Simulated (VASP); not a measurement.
These are PBEsol GGA, VASP's PBE PAW potentials (set 64) (plane waves; VASP 6.6.1) values and carry that method's errors.

VASP input:

File KPOINTS:
```
Automatic mesh
0
Gamma
14 14 14
0 0 0
```

### INCAR
```
SYSTEM=TaC
PREC=Accurate; ENCUT=600; LREAL=.FALSE.
LASPH=.TRUE.
EDIFF=1E-7; NELM=100; ALGO=Normal
LMAXMIX=6
ISMEAR=1; SIGMA=0.1
GGA=PS
IBRION=2; NSW=30; ISIF=2
EDIFFG=-0.01
LWAVE=.FALSE.; LCHARG=.FALSE.
```

**POSCAR**
```
TaC
1
    0.0000000000     2.2328203435     2.2328203435
    2.2328203435     0.0000000000     2.2328203435
    2.2328203435     2.2328203435     0.0000000000
Ta C
1 1
Direct
  0.0000000000   0.0000000000   0.0000000000
  0.5000000000   0.5000000000   0.5000000000
```

POTCAR, in this order: Ta_pv C (PBE.64 set). Program: vasp_std.

Output of the run:

File OUTCAR:
```
 ion  position               nearest neighbor table
   1  0.000  0.000  0.000-   2 2.23   2 2.23   2 2.23   2 2.23   2 2.23   2 2.23
   2  0.500  0.500  0.500-   1 2.23   1 2.23   1 2.23   1 2.23   1 2.23   1 2.23
  LATTYP: Found a face centered cubic cell.
 ALAT       =     4.4656406870
 Subroutine PRICEL returns:
 Original cell was already a primitive cell.
 Subroutine GETGRP returns: Found 48 space group operations
The static configuration has the point symmetry O_h .
The dynamic configuration has the point symmetry O_h .
 Subroutine INISYM returns: Found 48 space group operations
 Subroutine IBZKPT returns following result:
 Found    104 irreducible k-points:

 Following reciprocal coordinates:
            Coordinates               Weight
  0.000000  0.000000  0.000000      1.000000
  0.071429  0.000000  0.000000      8.000000
  0.142857  0.000000  0.000000      8.000000
  0.214286  0.000000  0.000000      8.000000
  0.285714  0.000000  0.000000      8.000000
  0.357143  0.000000  0.000000      8.000000
  0.428571  0.000000  0.000000      8.000000
  0.500000  0.000000  0.000000      4.000000
  0.071429  0.071429  0.000000      6.000000
...
```

File OSZICAR:
```
       N       E                     dE             d eps       ncg     rms          rms(c)
DAV:   1     0.856425764931E+02    0.85643E+02   -0.90037E+03  2288   0.148E+03
DAV:   2    -0.230824658739E+02   -0.10873E+03   -0.10433E+03  2649   0.340E+02
DAV:   3    -0.267155986182E+02   -0.36331E+01   -0.35643E+01  2932   0.538E+01
DAV:   4    -0.267670793211E+02   -0.51481E-01   -0.51090E-01  2664   0.586E+00
DAV:   5    -0.267678795234E+02   -0.80020E-03   -0.79976E-03  2955   0.625E-01    0.250E+01
DAV:   6    -0.236157361336E+02    0.31521E+01   -0.14781E+01  2489   0.307E+01    0.974E+00
DAV:   7    -0.235449754298E+02    0.70761E-01   -0.32611E-01  2556   0.511E+00    0.585E+00
DAV:   8    -0.235149946422E+02    0.29981E-01   -0.73883E-02  2467   0.252E+00    0.363E-01
DAV:   9    -0.235138765254E+02    0.11181E-02   -0.94131E-03  2638   0.640E-01    0.195E-01
DAV:  10    -0.235136226508E+02    0.25387E-03   -0.14876E-03  2581   0.361E-01    0.275E-02
DAV:  11    -0.235136112300E+02    0.11421E-04   -0.54175E-05  2663   0.816E-02    0.169E-02
DAV:  12    -0.235136103529E+02    0.87710E-06   -0.45942E-06  2775   0.225E-02    0.652E-03
DAV:  13    -0.235136102042E+02    0.14873E-06   -0.23725E-07  2389   0.602E-03    0.681E-04
DAV:  14    -0.235136102013E+02    0.28640E-08   -0.13259E-08  1246   0.112E-03
   1 F= -.23513610E+02 E0= -.23513503E+02  d E =-.235136E+02
```

OUTCAR:
```
------------------------ aborting loop because EDIFF is reached ----------------------------------------
  FORCE on cell =-STRESS in cart. coord.  units (eV):
  Direction    XX          YY          ZZ          XY          YZ          ZX
  --------------------------------------------------------------------------------------
  Total       -0.7053432     -0.7053432     -0.7053432     -0.0000000      0.0000000     -0.0000000
  in kB      -50.7597774    -50.7597774    -50.7597774     -0.0000000      0.0000000     -0.0000000
  external PRESSURE =     -50.7597774 kB  Pullay stress =       0.0000000 kB
  volume of cell :       22.26
      direct lattice vectors                 reciprocal lattice vectors
     0.000000000  2.232820343  2.232820343    -0.223932034  0.223932034  0.223932034
     2.232820343  0.000000000  2.232820343     0.223932034 -0.223932034  0.223932034
     2.232820343  2.232820343  0.000000000     0.223932034  0.223932034 -0.223932034
  FREE ENERGIE OF THE ION-ELECTRON SYSTEM (eV)
  ---------------------------------------------------
  free  energy   TOTEN  =       -23.5136102013 eV

  energy  without entropy=      -23.5132896752  energy(sigma->0) =      -23.51350336

 reached required accuracy - stopping structural energy minimisation
```
(Selected blocks of OUTCAR.)

The compound is TaC in the rock salt structure. This cell was strained or had an atom moved on purpose. The electron count is odd and the run is not spin-polarised, which forces a metal.
